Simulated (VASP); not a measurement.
# VAs (F-43m) in VASP: single point with PBE+U

Aim: the single point of VAs with PBE+U.

Program: VASP 6.6.1. These are calculated values, not measurements. Logs are shortened: lines on timing, memory, paths and dates and some standing lists are left out, and cuts for length are marked.

### Step 1. The cell of the first run

Symmetry: F-43m, No. 216, cubic system. The conventional cell has a = 5.690 Å, b = 5.690 Å, c = 5.690 Å, α = 90.00°, β = 90.00°, γ = 90.00°. V (site symmetry -43m) has 4 As at 2.46 Å within 3.3 Å. As (site symmetry -43m) has 4 V at 2.46 Å within 3.3 Å.

### Step 2. Single point, PBE+U, collinear spin, ferromagnetic start

The input, INCAR:

```
SYSTEM = VAs
PREC     = Accurate       ! precision mode
ENCUT    = 500            ! plane-wave cutoff, eV
EDIFF    = 1E-6           ! SCF threshold, eV
ISMEAR   = -1             ! smearing method
SIGMA    = 0.1            ! smearing width, eV
LREAL    = .False.        ! projectors in reciprocal space
LASPH    = .True.         ! aspherical terms in the spheres
NELM     = 200            ! most SCF steps
ALGO     = Normal         ! electronic algorithm
ISIF     = 2              ! what is computed and relaxed
LWAVE    = .False.        ! write WAVECAR
LCHARG   = .False.        ! write CHGCAR
ISPIN    = 2              ! spin polarisation
MAGMOM   = 2 0            ! initial moments
LORBIT   = 11             ! projections on sites
LMAXMIX  = 4              ! l up to which the mixer works
LDAU     = .True.         ! DFT+U
LDAUTYPE = 2            
LDAUL    = 2 -1           ! shell
LDAUU    = 1.3 0          ! U, eV
LDAUJ    = 0 0          
LDAUPRINT= 1            
GGA      = PE             ! functional
NBANDS   = 20             ! bands
GGA_COMPAT= .False.
```

The input, KPOINTS:

```
regular mesh
0
Gamma
  7 7 7
  0 0 0
```

The input, POSCAR:

```
VAs
1.0
    0.0000000000      2.8450000000      2.8450000000
    2.8450000000      0.0000000000      2.8450000000
    2.8450000000      2.8450000000      0.0000000000
V As
1 1
Direct
    0.0000000000      0.0000000000      0.0000000000
    0.2500000000      0.2500000000      0.2500000000
```

Potentials or basis: VASP PAW PBE potentials, release 64 (V_sv, As).

Launch:

```console
cat potpaw_PBE.64/V_sv/POTCAR potpaw_PBE.64/As/POTCAR > POTCAR
mpirun -np 1 vasp_std > vasp.out
```

OUTCAR:

```text
SYSTEM = VAs
   PREC = Accurate
   ENCUT = 500
   EDIFF = 1E-6
   ISMEAR = -1
   LREAL = .False.
   LASPH = .True.
   NELM = 200
   ISIF = 2
   ISPIN = 2
   LORBIT = 11
   GGA = PE

 ion  position               nearest neighbor table
   1  0.000  0.000  0.000-   2 2.46   2 2.46   2 2.46   2 2.46
   2  0.250  0.250  0.250-   1 2.46   1 2.46   1 2.46   1 2.46

  LATTYP: Found a face centered cubic cell.
 ALAT       =     5.6900000000

  Lattice vectors:

 A1 = (   0.0000000000,   2.8450000000,   2.8450000000)
 A2 = (   2.8450000000,   0.0000000000,   2.8450000000)
 A3 = (   2.8450000000,   2.8450000000,   0.0000000000)

Analysis of symmetry for initial positions (statically):
=====================================================================
 Subroutine PRICEL returns:
 Original cell was already a primitive cell.

 Routine SETGRP: Setting up the symmetry group for a
 face centered cubic supercell.

 Subroutine GETGRP returns: Found 24 space group operations
 (whereof 24 operations were pure point group operations)
 out of a pool of 48 trial point group operations.

The static configuration has the point symmetry T_d .

Analysis of symmetry for dynamics (positions and initial velocities):
=====================================================================
 Subroutine PRICEL returns:
 Original cell was already a primitive cell.

 Routine SETGRP: Setting up the symmetry group for a
 face centered cubic supercell.

 Subroutine GETGRP returns: Found 24 space group operations
 (whereof 24 operations were pure point group operations)
 out of a pool of 48 trial point group operations.

The dynamic configuration has the point symmetry T_d .

Analysis of structural, dynamic, and magnetic symmetry:
=====================================================================
 Subroutine PRICEL returns:
 Original cell was already a primitive cell.

 Routine SETGRP: Setting up the symmetry group for a
 face centered cubic supercell.

 Subroutine GETGRP returns: Found 24 space group operations
 (whereof 24 operations were pure point group operations)
 out of a pool of 48 trial point group operations.

The overall configuration has the point symmetry T_d .

[... 162 lines left out ...]
  o =  0.3883  v =  1.0000  0.0000  0.0000  0.0000  0.0000  0.0000  0.0000  0.0000  0.0000  0.0000      0.0000  0.0000  0.0000  0.0000  0.0000  0.0000  0.0000  0.0000  0.0000  0.0000
  o =  0.3883  v =  0.0000 -0.1807 -0.0000 -0.9835 -0.0000  0.0000  0.0000  0.0000  0.0000  0.0000      0.0000  0.0000  0.0000  0.0000  0.0000  0.0000  0.0000  0.0000  0.0000  0.0000
  o =  0.3883  v =  0.0000  0.9835 -0.0000 -0.1807  0.0000  0.0000  0.0000  0.0000  0.0000  0.0000      0.0000  0.0000  0.0000  0.0000  0.0000  0.0000  0.0000  0.0000  0.0000  0.0000
  o =  0.6956  v =  0.0000 -0.0000 -0.9792  0.0000 -0.2029  0.0000  0.0000  0.0000  0.0000  0.0000      0.0000  0.0000  0.0000  0.0000  0.0000  0.0000  0.0000  0.0000  0.0000  0.0000
  o =  0.6956  v =  0.0000 -0.0000 -0.2029  0.0000  0.9792  0.0000  0.0000  0.0000  0.0000  0.0000      0.0000  0.0000  0.0000  0.0000  0.0000  0.0000  0.0000  0.0000  0.0000  0.0000

 number of electron      18.0000004 magnetization       2.0004931

 Free energy of the ion-electron system (eV)
  ---------------------------------------------------
  ext. energy  EPLUGINS =         0.00000000
  ---------------------------------------------------
  free energy    TOTEN  =       -12.33539023 eV

  energy without entropy =      -12.29014424  energy(sigma->0) =      -12.31276724

 E-fermi :   4.0039     XC(G=0):  -9.5856

 val. band max:        3.8242975750   @ k =  -0.4286   0.2857   0.1429
 cond. band min:       4.0508274916   @ k =  -0.2857   0.4286   0.1429
 fundamental gap:      0.2265299165
 Fermi energy:         4.0039253821

 spin component 1

 k-point     1 :       0.0000    0.0000    0.0000
  band No.  band energies     occupation
      1     -60.7567      1.00000
      2     -34.6238      1.00000
      3     -34.6238      1.00000
      4     -34.6238      1.00000
      5      -6.9655      1.00000
      6       1.8290      1.00000
[... 436 lines left out ...]
      6       0.7912      1.00000
[... 12 lines left out ...]
     19      17.8642      0.00000
     20      20.2304      0.00000
 Fermi energy:         4.0039253821

 spin component 2

 k-point     1 :       0.0000    0.0000    0.0000
  band No.  band energies     occupation
      1     -58.7350      1.00000
      2     -32.6181      1.00000
      3     -32.6181      1.00000
      4     -32.6181      1.00000
      5      -7.0411      1.00000
      6       2.5305      1.00000
[... 449 lines left out ...]
     19      18.2819      0.00000
     20      20.4766      0.00000

------------------------ aborting loop because EDIFF is reached ----------------------------------------

  FORCE on cell =-STRESS in cart. coord.  units (eV):
  Direction    XX          YY          ZZ          XY          YZ          ZX
  --------------------------------------------------------------------------------------
  -------------------------------------------------------------------------------------
  Total        0.4425947      0.4425947      0.4425947      0.0000000      0.0000000      0.0000000
  in kB       15.3971386     15.3971386     15.3971386      0.0000000      0.0000000      0.0000000
  external PRESSURE =      15.3971386 kB  Pullay stress =       0.0000000 kB

 VOLUME and BASIS-vectors are now :
 -----------------------------------------------------------------------------
  energy-cutoff  :      500.00
  volume of cell :       46.06
      direct lattice vectors                 reciprocal lattice vectors
     0.000000000  2.845000000  2.845000000    -0.175746924  0.175746924  0.175746924
     2.845000000  0.000000000  2.845000000     0.175746924 -0.175746924  0.175746924
     2.845000000  2.845000000  0.000000000     0.175746924  0.175746924 -0.175746924

 POSITION                                       TOTAL-FORCE (eV/Angst)
 -----------------------------------------------------------------------------------
      0.00000      0.00000      0.00000        -0.000000     -0.000000     -0.000000
      1.42250      1.42250      1.42250         0.000000      0.000000      0.000000
 -----------------------------------------------------------------------------------
    total drift:                                0.000000      0.000000      0.000000

  FREE ENERGIE OF THE ION-ELECTRON SYSTEM (eV)
  ---------------------------------------------------
  free  energy   TOTEN  =       -12.3353902316 eV

  energy  without entropy=      -12.2901442401  energy(sigma->0) =      -12.31276724

 total charge

# of ion       s       p       d       tot
------------------------------------------
    1        2.240   6.132   3.047  11.420
    2        1.214   1.665   0.031   2.911
--------------------------------------------------
tot          3.455   7.797   3.079  14.330

 magnetization (x)

# of ion       s       p       d       tot
------------------------------------------
    1        0.018   0.000   2.031   2.050
    2       -0.019  -0.186   0.022  -0.183
--------------------------------------------------
tot         -0.001  -0.186   2.053   1.867
```

stdout:

```text
POSCAR found type information on POSCAR V As
 POSCAR found :  2 types and       2 ions
 scaLAPACK will be used
 LDA part: xc-table for (Slater+PW92), standard interpolation
 POSCAR, INCAR and KPOINTS ok, starting setup
 FFT: planning ... GRIDC
 FFT: planning ... GRID_SOFT
 FFT: planning ... GRID
 WAVECAR not read
 entering main loop
```

It took 44 s on 1 thread of Intel Xeon 8481C, shared host; peak memory 0.2 GiB.

What came out:

```
Free energy                                           : -12.3354 eV
Pressure                                              : 1.5 GPa
Band gap on the k mesh                                : 0.23 eV (least direct gap 0.25 eV)
Net moment                                            : 2.00 μB per cell
Site moments                                          : V +2.05; As -0.18 μB
Valence electrons inside the program's atomic spheres : V 11.42; As 2.91
```

Levels at points of the mesh, in eV from the valence-band top:
Spin up:
| k point | band 6 | band 7 | band 8 | band 9 | band 10 | band 11 | band 12 | band 13 | band 14 | band 15 |
| --- | --- | --- | --- | --- | --- | --- | --- | --- | --- | --- |
| (0.00, 0.00, 0.00) | -2.00 | -2.00 | -2.00 | -0.43 | -0.43 | 3.70 | 4.79 | 4.79 | 4.79 | 7.73 |
Spin down:
| k point | band 6 | band 7 | band 8 | band 9 | band 10 | band 11 |
| --- | --- | --- | --- | --- | --- | --- |
| (0.00, 0.00, 0.00) | -1.29 | -1.29 | -1.29 | 2.48 | 2.48 | 4.07 |

Eigenvalues of the final occupation matrices:
```tsv
site	spin	trace	eigenvalues
site 1 d	1	2.56	0.39 0.39 0.39 0.70 0.70
site 1 d	2	0.52	0.04 0.04 0.14 0.14 0.14
```

Caveat: an odd mesh through Γ misses points on the zone boundary, where band edges can lie; the U is typed as a test and isn't derived for this compound. The state reached can hang on the start; a lower one may exist.
